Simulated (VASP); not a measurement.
Input:

```
MnSb
1.0
    2.03971    -3.53288     0.00000
    2.03971     3.53288     0.00000
    0.00000     0.00000     5.59614
Mn Sb
2 2
Direct
  0.00000   0.00000   0.50000
  0.00000   0.00000   0.00447
  0.33333   0.66667   0.25000
  0.66667   0.33333   0.75000
```
Starting moments (μB, in the order of the record's atoms Mn Mn Sb Sb): 3.2 3.2 -0.1 -0.1.

The numbers are results of PBE GGA, VASP's PBE PAW potentials (set 64) (plane waves; VASP), not measurements. Numerical set-up: 480 eV cut-off, 8×8×6 Γ-centred mesh, first-order Methfessel-Paxton smearing of 0.10 eV, potentials Mn_pv Sb.

Problem. Which forces act on the atoms, in eV/Å?

Solution. 
```json
[
 {"atom": "Mn1", "Fx": "0.000", "Fy": "0.000", "Fz": "0.056"},
 {"atom": "Mn2", "Fx": "0.000", "Fy": "0.000", "Fz": "-0.169"},
 {"atom": "Sb3", "Fx": "0.000", "Fy": "0.000", "Fz": "0.057"},
 {"atom": "Sb4", "Fx": "0.000", "Fy": "0.000", "Fz": "0.056"}
]
```

Problem. Give the stress tensor in GPa (positive for a compressed cell).

Solution. 
```
 0.13   0.00   0.00
 0.00   0.13   0.00
 0.00   0.00  -0.11
```
The pressure is its mean diagonal, 0.05 GPa.

The compound is MnSb in the NiAs type structure. This cell was strained or had an atom moved on purpose.
